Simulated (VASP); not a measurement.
# WS2 in VASP 6.6.1, single-point calculation

INCAR

```
ENCUT = 250
LWAVE = .FALSE.
SIGMA = 0.02
PREC = Accurate
LASPH = .TRUE.
NSW = 0
NELM = 120
ISMEAR = -1
GGA = PS
ISIF = 2
LREAL = .FALSE.
NBANDS = 20
LCHARG = .FALSE.
EDIFF = 1E-7
IBRION = -1
```

KPOINTS

```
KPOINTS created by Atomic Simulation Environment
0
Gamma
12 12 4
0 0 0
```

POSCAR

```
W  S
 1.0000000000000000
     3.2287643908896588    0.0000000000000000    0.0000000000000000
    -1.6143821954448294    2.7961919853450339   -0.0000000000000000
     0.0000000000000000   -0.0000000000000000    5.9936453114130721
 W   S
   1   2
Cartesian
 -0.0000000000000000  0.0000000000000000 -0.0000000000000000
  0.0000000000000001  1.8641279902300221  1.5384683658988785
  1.6143821954448292  0.9320639951150110  4.4551769455141939
```

The recommended PBE PAW datasets give the neutral cell 26 valence electrons.

Command

```
mpirun -np 1 vasp_std
```

OSZICAR

```
N       E                     dE             d eps       ncg     rms          rms(c)
DAV:   1     0.125509763077E+03    0.12551E+03   -0.86875E+03  2828   0.780E+02
DAV:   2    -0.198545134361E+02   -0.14536E+03   -0.14129E+03  3368   0.245E+02
DAV:   3    -0.256586963238E+02   -0.58042E+01   -0.57524E+01  3420   0.499E+01
DAV:   4    -0.257261213146E+02   -0.67425E-01   -0.67342E-01  3364   0.577E+00
DAV:   5    -0.257270606596E+02   -0.93935E-03   -0.93931E-03  3472   0.658E-01    0.258E+01
DAV:   6    -0.245537686655E+02    0.11733E+01   -0.77533E+00  2964   0.172E+01    0.112E+01
DAV:   7    -0.244001516756E+02    0.15362E+00   -0.20091E+00  2888   0.731E+00    0.582E+00
DAV:   8    -0.243244958936E+02    0.75656E-01   -0.38377E-01  3120   0.374E+00    0.119E+00
DAV:   9    -0.243236647772E+02    0.83112E-03   -0.12406E-02  3200   0.740E-01    0.473E-01
DAV:  10    -0.243233016175E+02    0.36316E-03   -0.41859E-03  3176   0.447E-01    0.647E-02
DAV:  11    -0.243232597967E+02    0.41821E-04   -0.80280E-04  3076   0.179E-01    0.671E-02
DAV:  12    -0.243232560853E+02    0.37114E-05   -0.66907E-05  3156   0.572E-02    0.195E-02
DAV:  13    -0.243232618671E+02   -0.57817E-05   -0.81466E-06  3220   0.183E-02    0.991E-03
DAV:  14    -0.243232619047E+02   -0.37588E-07   -0.19145E-06  3292   0.773E-03    0.371E-03
DAV:  15    -0.243232619648E+02   -0.60135E-07   -0.28737E-07  3120   0.359E-03
   1 F= -.24323262E+02 E0= -.24322406E+02  d E =-.171189E-02
```

Standard output (part)

```
POSCAR found type information on POSCAR W S
 POSCAR found :  2 types and       3 ions
 LDA part: xc-table for (Slater+PW92), standard interpolation
 POSCAR, INCAR and KPOINTS ok, starting setup
 WAVECAR not read
 entering main loop
```

From OUTCAR

```
k-points           NKPTS =     69   k-points in BZ     NKDIM =     69   number of bands    NBANDS=     20

   NELECT =      26.0000    total number of electrons

   dimension x,y,z NGX =    18 NGY =   18 NGZ =   32
   dimension x,y,z NGXF=    36 NGYF=   36 NGZF=   64

  energy-cutoff  :      250.00
  volume of cell :       54.11
      direct lattice vectors                 reciprocal lattice vectors
     3.228764391  0.000000000  0.000000000     0.309716002  0.178814617  0.000000000
    -1.614382195  2.796191985  0.000000000     0.000000000  0.357629235  0.000000000
     0.000000000  0.000000000  5.993645311     0.000000000  0.000000000  0.166843373

 k-points in reciprocal lattice and weights: KPOINTS created by Atomic Simulation Env
   0.00000000  0.00000000  0.00000000       0.002
   0.08333333 -0.00000000  0.00000000       0.010
   0.16666667 -0.00000000  0.00000000       0.010
   0.25000000 -0.00000000  0.00000000       0.010
   0.33333333 -0.00000000  0.00000000       0.010
   0.41666667 -0.00000000  0.00000000       0.010
   0.50000000 -0.00000000  0.00000000       0.005
   0.08333333  0.08333333  0.00000000       0.010
   ...

 E-fermi :   7.4106

 k-point     1 :       0.0000    0.0000    0.0000
  band No.  band energies     occupation
      1     -67.4399      2.00000
      2     -31.6261      2.00000
      3     -31.6261      2.00000
      4     -31.5961      2.00000
      5      -8.2066      2.00000
      6      -6.2182      2.00000
      7      -0.2867      2.00000
      8       3.0273      2.00000
      9       3.0273      2.00000
     10       5.6425      2.00000
     11       6.2671      2.00000
     12       6.5619      2.00000
     13       6.5619      2.00000
     14       6.8233      2.00000
     15       6.8233      2.00000
     16      10.7626      0.00000
     17      10.7626      0.00000
     18      12.8815      0.00000
     19      12.9115      0.00000
     20      16.6082      0.00000

 k-point     2 :       0.0833   -0.0000    0.0000
  band No.  band energies     occupation
      1     -67.4392      2.00000
      2     -31.6465      2.00000
      3     -31.6311      2.00000
      4     -31.5925      2.00000
      5      -8.0892      2.00000
      6      -6.2023      2.00000
      7      -0.1414      2.00000
      8       2.7796      2.00000
      9       3.0927      2.00000
     10       5.5320      2.00000
     11       5.8014      2.00000
     12       5.9519      2.00000
     13       6.3040      2.00000
     14       7.2339      1.99971
     15       7.4170      0.84191
     16      10.5022      0.00000
     17      10.7422      0.00000
     18      13.3590      0.00000
     19      13.4993      0.00000
     20      16.2979      0.00000

 k-point     3 :       0.1667   -0.0000    0.0000
  band No.  band energies     occupation
      1     -67.4365      2.00000
      2     -31.7006      2.00000
      3     -31.6439      2.00000
      4     -31.5823      2.00000
      5      -7.7525      2.00000
      6      -6.1577      2.00000
      7       0.2721      2.00000
      8       2.3097      2.00000
      9       3.2390      2.00000
     10       4.1469      2.00000
     11       5.3709      2.00000
     12       5.7737      2.00000
     13       6.1567      2.00000
     14       7.5387      0.00330
     15       7.9492      0.00000
     16      10.4407      0.00000
     17      10.8064      0.00000
     18      14.2179      0.00000
     19      14.5012      0.00000
     20      16.1265      0.00000

 ...

  Total       -1.6000529     -1.6000529     -0.4627733      0.0000000      0.0000000      0.0000000
  in kB      -47.3751437    -47.3751437    -13.7020161      0.0000000      0.0000000      0.0000000
  external PRESSURE =     -36.1507679 kB  Pullay stress =       0.0000000 kB

 POSITION                                       TOTAL-FORCE (eV/Angst)
 -----------------------------------------------------------------------------------
      0.00000      0.00000      0.00000         0.000000      0.000000      0.000000
      0.00000      1.86413      1.53847        -0.000000     -0.000000      0.092008
      1.61438      0.93206      4.45518         0.000000      0.000000     -0.092008
 -----------------------------------------------------------------------------------
    total drift:                                0.000000      0.000000     -0.000000

  FREE ENERGIE OF THE ION-ELECTRON SYSTEM (eV)
  ---------------------------------------------------
  free  energy   TOTEN  =       -24.3232619648 eV

  energy  without entropy=      -24.3215500747  energy(sigma->0) =      -24.32240602
```

It converged. Results: gap between bands v and c on the k mesh -1.39 eV (bands overlap: a metal); least direct gap on the k mesh 0.00 eV; pressure -3.6 GPa; largest force 0.09 eV/Å. Band v is the last that the valence electrons fill when counted band by band, and c is the next.

These settings aren't sound, so the numbers aren't properties of the crystal.

On sound settings PBEsol gives a gap of -1.40 eV on its mesh and a pressure of -1.9 GPa for the intended cell.

The run took about 11 s on one core of a shared host (Intel Xeon 6975P-C) and held 0.14 GiB at most.
